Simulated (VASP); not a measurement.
# KLuTeS with LDA: from relaxation to properties

Wanted: the relaxed cell of KLuTeS and its properties. The steps: rough relaxation of the start cell, full relaxation (LDA), density, ELF and potential (LDA), band structure (LDA), density of states (LDA), volume scan with LDA, fit for LDA, elastic tensor by finite strains (LDA) and ionic relaxation at fixed cell (LDA), changed input. The cell is invented: it takes the structure of a Materials Project entry for LuCuS2 (space group 156 there), with some of its atoms replaced by other elements, volume scaled by an estimate. It may not be a known or stable phase.

Main program and level: VASP 6.6.1; LDA, 4f electrons in the core; plane waves and PAW (Lu_3, Te, K_sv, S); invented cell.

## (1) The starting structure

Before any relaxation, the start is as follows. It takes space group P3m1 (No. 156, trigonal). The conventional cell has a = 4.325 Å, b = 4.325 Å, c = 6.850 Å, α = 90.00°, β = 90.00°, γ = 120.00°. Nearest to Lu lie 3 S at 2.95 Å and 3 Te at 3.09 Å. Nearest to Te lie 3 K at 2.65 Å and 3 Lu at 3.09 Å. K has 1 S at 2.57 Å and 3 Te at 2.65 Å nearest. Nearest to S lie 1 K at 2.57 Å and 3 Lu at 2.95 Å. It derives from LuCuS2. it takes the structure of a Materials Project entry for LuCuS2 (space group 156 there), with some of its atoms replaced by other elements, volume scaled by an estimate. Farther neighbours and most contacts between anions are not listed.

Coordinates:

```
Lu Te K S
1.0
     4.32504    0.00000    0.00000
    -2.16252    3.74560    0.00000
     0.00000    0.00000    6.84992
Lu Te K S
1 1 1 1
Direct
  0.33333 0.66667 0.00287
  0.00000 0.00000 0.26903
  0.66667 0.33333 0.39768
  0.66667 0.33333 0.77343
```

## (2) Rough relaxation of the start cell

The start is only an estimate, so a cheap relaxation brings it near a minimum before any careful run. LDA, the lowest rung, knows the local density alone.

Contents of INCAR:

```
SYSTEM = KLuTeS
PREC = Normal
ENCUT = 400
EDIFF = 1E-05
NELM = 60
ISMEAR = -1
SIGMA = 0.05
LREAL = .FALSE.
ALGO = Fast
GGA = CA
NBANDS = 21
LORBIT = 11
LWAVE = .FALSE.
LCHARG = .FALSE.
KPAR = 2
IBRION = 2
NSW = 40
ISIF = 3
EDIFFG = -0.04
```

Contents of POSCAR:

```
KLuTeS
1.0
    4.3250440000      0.0000000000      0.0000000000
   -2.1625220000      3.7455980000      0.0000000000
    0.0000000000      0.0000000000      6.8499220000
Lu Te K S
1 1 1 1
Direct
    0.3333333300      0.6666666700      0.0028656000
    0.0000000000      0.0000000000      0.2690279400
    0.6666666700      0.3333333300      0.3976766000
    0.6666666700      0.3333333300      0.7734298600
```

Contents of KPOINTS:

```
Automatic mesh
0
Gamma
4 4 3
0 0 0
```

The projector-augmented-wave data sets are Lu_3, Te, K_sv and S (PBE family, release 64).

Launch:

```bash
mpirun -np 2 vasp_std
```

The log of the run:

```text
[banner, memory and clock lines left out]
running    2 mpi-ranks, on    1 nodes
 distrk:  each k-point on    1 cores,    2 groups
 distr:  one band on    1 cores,    1 groups

 POSCAR found type information on POSCAR LuTeK S
 POSCAR found :  4 types and       4 ions
|                                                                             |
|               ----> ADVICE to this user running VASP <----                  |
|                                                                             |
|     You enforced a specific xc type in the INCAR file but a different       |
|     [... a line on the potential file left out ...]
|     I HOPE YOU KNOW WHAT YOU ARE DOING!                                     |
|                                                                             |

 LDA part: xc-table for (Slater(with rela. corr.)+CA(PZ))
 , standard interpolation
 POSCAR, INCAR and KPOINTS ok, starting setup
 FFT: planning ... GRIDC
 FFT: planning ... GRID_SOFT
 FFT: planning ... GRID
 WAVECAR not read
 entering main loop
       N       E                     dE             d eps       ncg     rms          rms(c)
DAV:   1     0.166135232670E+03    0.16614E+03   -0.11620E+04   572   0.115E+03
DAV:   2    -0.572948271757E+01   -0.17186E+03   -0.16379E+03   668   0.458E+02
DAV:   3    -0.178091483147E+02   -0.12080E+02   -0.11971E+02   676   0.850E+01
DAV:   4    -0.185809516112E+02   -0.77180E+00   -0.77033E+00   643   0.139E+01
DAV:   5    -0.186790995224E+02   -0.98148E-01   -0.98135E-01   607   0.285E+00    0.231E+01
RMM:   6    -0.175502309608E+02    0.11289E+01   -0.23940E+00   513   0.919E+00    0.153E+01
RMM:   7    -0.175979572416E+02   -0.47726E-01   -0.17093E+00   524   0.791E+00    0.405E+00
RMM:   8    -0.175290223813E+02    0.68935E-01   -0.22215E-01   516   0.389E+00    0.549E-01
RMM:   9    -0.175269199990E+02    0.21024E-02   -0.36477E-02   553   0.117E+00    0.381E-01
RMM:  10    -0.175273741202E+02   -0.45412E-03   -0.82686E-03   570   0.661E-01    0.193E-01
RMM:  11    -0.175276362373E+02   -0.26212E-03   -0.40244E-03   556   0.434E-01    0.800E-02
RMM:  12    -0.175276657390E+02   -0.29502E-04   -0.17411E-03   518   0.293E-01    0.525E-02
RMM:  13    -0.175277764933E+02   -0.11075E-03   -0.13341E-03   529   0.249E-01    0.365E-02
RMM:  14    -0.175278676720E+02   -0.91179E-04   -0.98405E-04   480   0.213E-01    0.106E-02
RMM:  15    -0.175279423340E+02   -0.74662E-04   -0.82602E-04   481   0.213E-01    0.152E-02
RMM:  16    -0.175280069744E+02   -0.64640E-04   -0.69287E-04   459   0.190E-01    0.169E-02
RMM:  17    -0.175280627553E+02   -0.55781E-04   -0.60464E-04   437   0.178E-01    0.204E-02
RMM:  18    -0.175281031661E+02   -0.40411E-04   -0.45547E-04   442   0.204E-01    0.234E-02
RMM:  19    -0.175281434632E+02   -0.40297E-04   -0.43491E-04   445   0.182E-01    0.266E-02
RMM:  20    -0.175281743022E+02   -0.30839E-04   -0.34026E-04   432   0.154E-01    0.303E-02
RMM:  21    -0.175282014134E+02   -0.27111E-04   -0.31314E-04   433   0.160E-01    0.297E-02
RMM:  22    -0.175282231706E+02   -0.21757E-04   -0.24219E-04   440   0.154E-01    0.317E-02
RMM:  23    -0.175282444007E+02   -0.21230E-04   -0.23540E-04   423   0.137E-01    0.341E-02
RMM:  24    -0.175282599296E+02   -0.15529E-04   -0.17569E-04   421   0.132E-01    0.360E-02
RMM:  25    -0.175282752347E+02   -0.15305E-04   -0.16819E-04   418   0.140E-01    0.379E-02
RMM:  26    -0.175282885841E+02   -0.13349E-04   -0.14326E-04   413   0.135E-01    0.400E-02
RMM:  27    -0.175282993498E+02   -0.10766E-04   -0.12071E-04   414   0.130E-01    0.415E-02
RMM:  28    -0.175283092745E+02   -0.99247E-05   -0.11318E-04   417   0.124E-01    0.427E-02
RMM:  29    -0.175283169279E+02   -0.76535E-05   -0.89403E-05   405   0.130E-01
   1 F= -.17528317E+02 E0= -.17528317E+02  d E =-.175283E+02
 curvature:   0.00 expect dE= 0.000E+00 dE for cont linesearch  0.000E+00
 trial: gam= 0.00000 g(F)=  0.174E+01 g(S)=  0.847E+00 ort = 0.000E+00 (trialstep = 0.100E+01)
 search vector abs. value=  0.259E+01
 bond charge predicted
       N       E                     dE             d eps       ncg     rms          rms(c)
DAV:   1    -0.212409604262E+02   -0.37127E+01   -0.16916E+02   495   0.169E+02    0.243E+01
RMM:   2    -0.196767095727E+02    0.15643E+01   -0.13913E+01   514   0.428E+01    0.121E+01
RMM:   3    -0.194296948935E+02    0.24701E+00   -0.34608E+00   541   0.138E+01    0.110E+01
RMM:   4    -0.190646723688E+02    0.36502E+00   -0.55526E-01   494   0.948E+00    0.550E+00
RMM:   5    -0.190366809046E+02    0.27991E-01   -0.70022E-01   518   0.635E+00    0.171E+00
RMM:   6    -0.190400332873E+02   -0.33524E-02   -0.85874E-02   574   0.218E+00    0.946E-01
RMM:   7    -0.190418926368E+02   -0.18593E-02   -0.33834E-02   610   0.108E+00    0.831E-01
RMM:   8    -0.190433952770E+02   -0.15026E-02   -0.11556E-02   616   0.729E-01    0.137E-01
RMM:   9    -0.190437337265E+02   -0.33845E-03   -0.62142E-03   596   0.528E-01    0.141E-01
RMM:  10    -0.190440113676E+02   -0.27764E-03   -0.29474E-03   616   0.379E-01    0.991E-02
RMM:  11    -0.190442046796E+02   -0.19331E-03   -0.20568E-03   569   0.290E-01    0.828E-02
RMM:  12    -0.190443108637E+02   -0.10618E-03   -0.12436E-03   536   0.311E-01    0.356E-02
RMM:  13    -0.190444200782E+02   -0.10921E-03   -0.12180E-03   518   0.246E-01    0.228E-02
RMM:  14    -0.190445019624E+02   -0.81884E-04   -0.92857E-04   472   0.221E-01    0.141E-02
RMM:  15    -0.190445732366E+02   -0.71274E-04   -0.81643E-04   472   0.243E-01    0.156E-02
RMM:  16    -0.190446272670E+02   -0.54030E-04   -0.62184E-04   468   0.220E-01    0.126E-02
RMM:  17    -0.190446804263E+02   -0.53159E-04   -0.61569E-04   446   0.203E-01    0.123E-02
RMM:  18    -0.190447218380E+02   -0.41412E-04   -0.48927E-04   451   0.208E-01    0.141E-02
RMM:  19    -0.190447622996E+02   -0.40462E-04   -0.46902E-04   460   0.203E-01    0.180E-02
RMM:  20    -0.190447966226E+02   -0.34323E-04   -0.40777E-04   442   0.175E-01    0.243E-02
RMM:  21    -0.190448288936E+02   -0.32271E-04   -0.38561E-04   447   0.196E-01    0.255E-02
RMM:  22    -0.190448740959E+02   -0.45202E-04   -0.50979E-04   445   0.187E-01    0.360E-02
RMM:  23    -0.190448971556E+02   -0.23060E-04   -0.32978E-04   443   0.188E-01    0.270E-02
RMM:  24    -0.190449207884E+02   -0.23633E-04   -0.28595E-04   448   0.186E-01    0.228E-02
RMM:  25    -0.190449405764E+02   -0.19788E-04   -0.23747E-04   430   0.148E-01    0.252E-02
RMM:  26    -0.190449576012E+02   -0.17025E-04   -0.21043E-04   433   0.164E-01    0.225E-02
RMM:  27    -0.190449747855E+02   -0.17184E-04   -0.20859E-04   441   0.173E-01    0.240E-02
RMM:  28    -0.190449973828E+02   -0.22597E-04   -0.26356E-04   431   0.142E-01    0.261E-02
RMM:  29    -0.190450087664E+02   -0.11384E-04   -0.17203E-04   430   0.163E-01    0.316E-02
RMM:  30    -0.190450218387E+02   -0.13072E-04   -0.16081E-04   431   0.163E-01    0.370E-02
RMM:  31    -0.190450341466E+02   -0.12308E-04   -0.15078E-04   418   0.143E-01    0.606E-02
RMM:  32    -0.190450443809E+02   -0.10234E-04   -0.12718E-04   418   0.139E-01    0.651E-02
RMM:  33    -0.190450537776E+02   -0.93968E-05   -0.11868E-04   431   0.157E-01    0.657E-02
RMM:  34    -0.190450614295E+02   -0.76518E-05   -0.10109E-04   402   0.135E-01    0.637E-02
RMM:  35    -0.190450691377E+02   -0.77082E-05   -0.99406E-05   425   0.153E-01
   2 F= -.19045069E+02 E0= -.19045069E+02  d E =-.151675E+01
[... from here on, the cycles between the ionic steps are left out ...]
   3 F= -.19142291E+02 E0= -.19142291E+02  d E =-.161397E+01
   4 F= -.20159295E+02 E0= -.20159295E+02  d E =-.101700E+01
   5 F= -.20441870E+02 E0= -.20441870E+02  d E =-.129958E+01
   6 F= -.20444249E+02 E0= -.20444249E+02  d E =-.130196E+01
   7 F= -.20626299E+02 E0= -.20626299E+02  d E =-.182050E+00
   8 F= -.20678019E+02 E0= -.20678019E+02  d E =-.233770E+00
   9 F= -.20760206E+02 E0= -.20760206E+02  d E =-.821874E-01
  10 F= -.20799510E+02 E0= -.20799510E+02  d E =-.121491E+00
  11 F= -.20803388E+02 E0= -.20803388E+02  d E =-.125369E+00
  12 F= -.20817260E+02 E0= -.20817260E+02  d E =-.138722E-01
  13 F= -.20818179E+02 E0= -.20818179E+02  d E =-.147915E-01
  14 F= -.20822675E+02 E0= -.20822675E+02  d E =-.449570E-02
  15 F= -.20823246E+02 E0= -.20823246E+02  d E =-.506681E-02
  16 F= -.20824708E+02 E0= -.20824708E+02  d E =-.146198E-02
  17 F= -.20824700E+02 E0= -.20824700E+02  d E =-.145394E-02
  18 F= -.20824677E+02 E0= -.20824677E+02  d E =-.143073E-02
  19 F= -.20824709E+02 E0= -.20824709E+02  d E =-.146266E-02
  20 F= -.20824440E+02 E0= -.20824440E+02  d E =0.268987E-03
 trial-energy change:    0.000269  1 .order    0.000031   -0.001391    0.001452
 step:   0.6314(harm=  0.8310)  dis= 0.00411  next Energy=   -20.824955 (dE=-0.246E-03)
 bond charge predicted
       N       E                     dE             d eps       ncg     rms          rms(c)
DAV:   1    -0.208259908691E+02   -0.15548E-02   -0.17871E-01   500   0.436E+00    0.390E-01
RMM:   2    -0.208252443811E+02    0.74649E-03   -0.11399E-02   508   0.859E-01    0.173E-01
RMM:   3    -0.208250140868E+02    0.23029E-03   -0.17317E-03   505   0.329E-01    0.937E-02
RMM:   4    -0.208248950794E+02    0.11901E-03   -0.12295E-04   361   0.213E-01    0.498E-02
RMM:   5    -0.208248886839E+02    0.63955E-05   -0.13576E-04   381   0.238E-01    0.234E-02
RMM:   6    -0.208248983825E+02   -0.96986E-05   -0.10316E-04   385   0.184E-01    0.194E-02
RMM:   7    -0.208249048418E+02   -0.64593E-05   -0.67957E-05   343   0.917E-02
  21 F= -.20824905E+02 E0= -.20824905E+02  d E =-.196085E-03
 curvature:  -0.82 expect dE=-0.174E-03 dE for cont linesearch -0.312E-06
 trial: gam=-0.05281 g(F)=  0.115E-03 g(S)=  0.973E-04 ort =-0.255E-04 (trialstep = 0.149E+01)
 search vector abs. value=  0.220E-03
 reached required accuracy - stopping structural energy minimisation
```

Elapsed: 46 s, on 2 MPI ranks of Intel Xeon 6975P-C (Granite Rapids), shared host; peak memory 0.32 GiB.

Lines that name or quote the potential files are left out of all logs, and their timing lines are given in words.

OUTCAR, selected parts (step 2):

```text
ion  position               nearest neighbor table
   1  0.333  0.667  0.003-   4 2.95   4 2.95   4 2.95   2 3.09   2 3.09   2 3.09   3 3.68   3 3.68
                             3 3.68
   2  0.000  0.000  0.269-   3 2.65   3 2.65   3 2.65   1 3.09   1 3.09   1 3.09
   3  0.667  0.333  0.398-   4 2.57   2 2.65   2 2.65   2 2.65   1 3.68   1 3.68   1 3.68
   4  0.667  0.333  0.773-   3 2.57   1 2.95   1 2.95   1 2.95

  LATTYP: Found a hexagonal cell.
 ALAT       =     4.3250440000
 C/A-ratio  =     1.5837808818

 Subroutine GETGRP returns: Found  6 space group operations
 (whereof  6 operations were pure point group operations)

The static configuration has the point symmetry C_3v.

 Found      9 irreducible k-points:

   k-points           NKPTS =      9   k-points in BZ     NKDIM =      9   number of bands    NBANDS=     21

   dimension x,y,z NGX =    24 NGY =   24 NGZ =   36
   dimension x,y,z NGXF=    48 NGYF=   48 NGZF=   72

   ENCUT  =  400.0 eV  29.40 Ry    5.42 a.u.   7.05  7.05 11.17*2*pi/ulx,y,z

   NELECT =      30.0000    total number of electrons

 k-points in reciprocal lattice and weights: Automatic mesh
   0.00000000  0.00000000  0.00000000       0.021
   0.25000000  0.00000000  0.00000000       0.125
   0.50000000  0.00000000  0.00000000       0.062
   0.25000000  0.25000000  0.00000000       0.125
   0.00000000  0.00000000  0.33333333       0.042
   0.25000000  0.00000000  0.33333333       0.125
   0.00000000  0.25000000  0.33333333       0.125
   0.50000000  0.00000000  0.33333333       0.125
   0.25000000  0.25000000  0.33333333       0.250

 average (electrostatic) potential at core
       1 -32.0924       2 -89.9605       3 -34.5626       4 -87.9276

 E-fermi :   3.4853

 k-point     1 :       0.0000    0.0000    0.0000
  band No.  band energies     occupation
    ...
     11       0.0381      2.00000
     12       0.0381      2.00000
     13       1.4546      2.00000
     14       2.7715      2.00000
     15       2.7715      2.00000
     16       4.0919      0.00001
     17       5.2945      0.00000
     18       5.2945      0.00000
     19       5.6381      0.00000
     20       7.3896      0.00000
    ...

 k-point     2 :       0.2500    0.0000    0.0000
  band No.  band energies     occupation
    ...
     11      -0.4342      2.00000
     12       0.1747      2.00000
     13       0.6237      2.00000
     14       1.6861      2.00000
     15       2.1074      2.00000
     16       4.6557      0.00000
     17       5.2150      0.00000
     18       6.1639      0.00000
     19       6.2273      0.00000
     20       6.9322      0.00000
    ...

 k-point     3 :       0.5000    0.0000    0.0000
  band No.  band energies     occupation
    ...
     11      -0.3679      2.00000
     12       0.2576      2.00000
     13       0.4044      2.00000
     14       1.0267      2.00000
     15       1.7441      2.00000
     16       4.3028      0.00000
     17       5.7434      0.00000
     18       6.3582      0.00000
     19       6.8630      0.00000
     20       7.0363      0.00000
    ...

  Total       -0.0070724     -0.0070724      0.0892673      0.0000000      0.0000000      0.0000000
  in kB       -0.0940403     -0.0940403      1.1869696      0.0000000      0.0000000      0.0000000
  external PRESSURE =       0.3329630 kB  Pullay stress =       0.0000000 kB

  energy-cutoff  :      400.00
  volume of cell :      120.49
      direct lattice vectors                 reciprocal lattice vectors
     4.129031678  0.000000000  0.000000000     0.242187534  0.139827037  0.000000000
    -2.064515839  3.575846345 -0.000000000    -0.000000000  0.279654074  0.000000000
    -0.000000000 -0.000000000  8.160871016    -0.000000000  0.000000000  0.122535940

 POSITION                                       TOTAL-FORCE (eV/Angst)
 -----------------------------------------------------------------------------------
     -0.00000      2.38390      7.89649        -0.000000     -0.000000      0.031052
     -0.00000     -0.00000      1.55314         0.000000      0.000000     -0.025527
      2.06452      1.19195      3.76377         0.000000      0.000000     -0.022256
      2.06452      1.19195      6.72361        -0.000000     -0.000000      0.016731
 -----------------------------------------------------------------------------------
    total drift:                               -0.000025      0.000014     -0.006338

  FREE ENERGIE OF THE ION-ELECTRON SYSTEM (eV)
  ---------------------------------------------------
  free  energy   TOTEN  =       -20.8249048418 eV

  energy  without entropy=      -20.8249045023  energy(sigma->0) =      -20.82490467

 reached required accuracy - stopping structural energy minimisation

 total charge
# of ion       s       p       d       tot
------------------------------------------
    1        0.358   6.598   0.988   7.944
    2        1.349   2.181   0.013   3.542
    3        1.964   5.516   0.048   7.527
    4        1.312   2.435   0.000   3.747
--------------------------------------------------
tot          4.982  16.730   1.048  22.760

[... 3 further parts left out ...]
```

The data set Lu_3 holds the 4f electrons frozen in the core, so no f bands or f moments appear. The gap is read on the k-mesh alone, so it is an upper bound where the band edges lie off the mesh. This relaxation is a rough one on cheap settings, only to bring the start near its minimum. The PAW data sets were made with PBE, a small mismatch for LDA. After so large a change of volume the plane waves of the start cell no longer fit, so the final stress carries a basis-set error. The run keeps the 6 symmetry operations of its start, so it cannot find a distortion of lower symmetry.

The steps of the relaxation:

| step | energy less that of the first step (eV) | largest force (eV/Å) | pressure (GPa) | volume (Å³) |
| --- | --- | --- | --- | --- |
| 1 | 0.0000 | 3.7604 | 6.88 | 110.97 |
| 2 | -1.5168 | 2.2769 | -2.94 | 131.19 |
| 3 | -1.6140 | 1.9991 | -4.49 | 137.32 |
| 4 | -2.6310 | 1.3087 | -2.09 | 127.58 |
| 5 | -2.9136 | 0.7964 | 0.98 | 121.01 |
| 6 | -2.9159 | 0.8468 | 1.39 | 120.31 |
| 7 | -3.0980 | 0.9229 | 0.34 | 123.67 |
| 8 | -3.1497 | 0.9623 | -0.25 | 126.10 |
| 9 | -3.2319 | 0.5774 | -0.42 | 125.09 |
| 10 | -3.2712 | 0.2365 | -0.58 | 124.11 |
| 11 | -3.2751 | 0.4024 | -0.64 | 123.68 |
| 12 | -3.2889 | 0.1899 | 0.65 | 119.38 |
| 13 | -3.2899 | 0.1948 | 0.41 | 120.18 |
| 14 | -3.2944 | 0.1833 | -0.22 | 120.98 |
| 15 | -3.2949 | 0.1120 | -0.12 | 120.78 |
| 16 | -3.2964 | 0.0571 | 0.11 | 120.32 |
| 17 | -3.2964 | 0.0467 | 0.09 | 120.24 |
| 18 | -3.2964 | 0.0497 | 0.10 | 120.20 |
| 19 | -3.2964 | 0.0459 | 0.19 | 120.23 |
| 20 | -3.2961 | 0.0589 | -0.13 | 120.95 |
| 21 | -3.2966 | 0.0311 | 0.03 | 120.49 |

| cell as run | before | after | change |
| --- | --- | --- | --- |
| a (Å) | 4.325 | 4.129 | -4.5 % |
| b (Å) | 4.325 | 4.129 | -4.5 % |
| c (Å) | 6.850 | 8.161 | +19.1 % |
| volume (Å³/atom) | 27.74 | 30.12 | +8.6 % |

The atoms that moved most (Å, as changes of fractional coordinates times the final cell):

| atom | dx | dy | dz | length |
| --- | --- | --- | --- | --- |
| Te2 | 0.000 | 0.000 | -0.642 | 0.642 |
| K3 | 0.000 | 0.000 | 0.518 | 0.518 |
| S4 | 0.000 | 0.000 | 0.412 | 0.412 |
| Lu1 | 0.000 | 0.000 | -0.288 | 0.288 |

Final coordinates:

```xyz
4
Lattice="4.1290 0.0000 0.0000 -2.0645 3.5758 0.0000 0.0000 0.0000 8.1609" Properties=species:S:1:pos:R:3 pbc="T T T"
Lu    0.0000    2.3839   -0.2644
Te    0.0000    0.0000    1.5531
K     2.0645    1.1919    3.7638
S     2.0645    1.1919    6.7236
```

A gap read on the k-mesh alone can miss the band edges.

This step gave:

```
electrons                       : 30
bands                           : 21
irreducible k-points            : 9
symmetry operations             : 6
free energy (TOTEN)             : -20.82 eV
Fermi energy                    : 3.485 eV
pressure                        : 0.03330 GPa
metallic                        : no
valence top at k                : 0, 0, 0.3333
conduction bottom at k          : 0, 0, 0
least direct gap at k           : 0, 0, 0
SCF cycles over all ionic steps : 302
gap on the k-mesh               : 1.292 eV
least direct gap on the k-mesh  : 1.320 eV
```

It ends with a largest force of 0.031 eV/Å and a pressure of 0.03 GPa.

(Continued in part 2 of 6.)

[Lines on the potential files, build, host, timing and source positions are cut from VASP's logs without a mark.]

[Logs are printed without paths, hosts, clocks, repeated set-up lines and the standing remarks that a program may print on its own settings, such as how far it seeks lower states.]

[Hosts, paths, dates, database ids (printed as entryN), source tags and the programs' standing remarks are cut or masked in the printed files.]

[A measured line is paired with the nearest computed mode of its activity, which favours agreement.]

[In band tables of VASP the shares of atoms and orbitals are scaled to a sum of 1 inside the atoms' spheres.]
